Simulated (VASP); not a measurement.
# PaSi2: single point with PBEsol

PaSi2:

```
Pa Si
1.0
     0.00000    3.23062    3.23062
     3.23062    0.00000    3.23062
     3.23062    3.23062    0.00000
Pa Si
1 2
Cartesian
  0.0000 0.0000 0.0000
  1.6153 1.6153 1.6153
  4.8459 4.8459 4.8459
```

The cell comes from a database or a generator and needn't be the stable form of this composition.

| Property | Result |
| --- | --- |
| Program | VASP 6.6.1 |
| Task | single point |
| Functional | PBEsol |
| Potentials or basis | VASP PAW PBE potentials, release 64 (Pa, Si) |
| Cutoff | 520 eV |
| k mesh | 8 × 8 × 8 |
| Occupations | gaussian, width 0.05 eV |
| Spin | collinear spin, typed start |
| Starting moments | [0.05, 0.0, 0.0] μB |

* Pressure: 0.0 GPa
* Band gap on the k mesh: none (metal or under the smearing width)
* Net moment: 0.00 μB per cell
* Valence electrons inside the program's atomic spheres: Pa 10.92; Si 1.67

Levels at points of the mesh, in eV from the Fermi level:
Spin up:
```
           k point  band 7  band 8  band 9  band 10  band 11  band 12  band 13  band 14  band 15  band 16
(0.00, 0.00, 0.00)   -3.52   -3.52   -3.52     0.14     0.14     0.14     0.80     0.80     1.45     1.45
(0.50, 0.00, 0.00)   -2.78   -2.78   -0.96    -0.49    -0.49    -0.36     0.78     1.22     1.22     1.46
(0.50, 0.50, 0.00)   -4.72   -1.41   -1.41     0.35     0.44     0.44     0.63     1.13     1.13     1.16
```
Spin down:
| k point | band 8 | band 9 | band 10 | band 11 | band 12 | band 13 | band 14 | band 15 |
| --- | --- | --- | --- | --- | --- | --- | --- | --- |
| (0.00, 0.00, 0.00) | -3.52 | -3.52 | 0.14 | 0.14 | 0.14 | 0.80 | 0.80 | 1.45 |
| (0.50, 0.00, 0.00) | -2.78 | -0.96 | -0.49 | -0.49 | -0.36 | 0.78 | 1.22 | 1.22 |
| (0.50, 0.50, 0.00) | -1.41 | -1.41 | 0.35 | 0.44 | 0.44 | 0.63 | 1.13 | 1.13 |

Run time: 76 s on 1 thread of Intel(R) Xeon(R) Platinum 8488C (Sapphire Rapids) (shared host), peak memory 0.29 GiB.

Caveat: the PAW data sets were made with another functional, which shifts forces and pressure a little; spin-orbit coupling is left out, which moves the levels of the heavy elements.
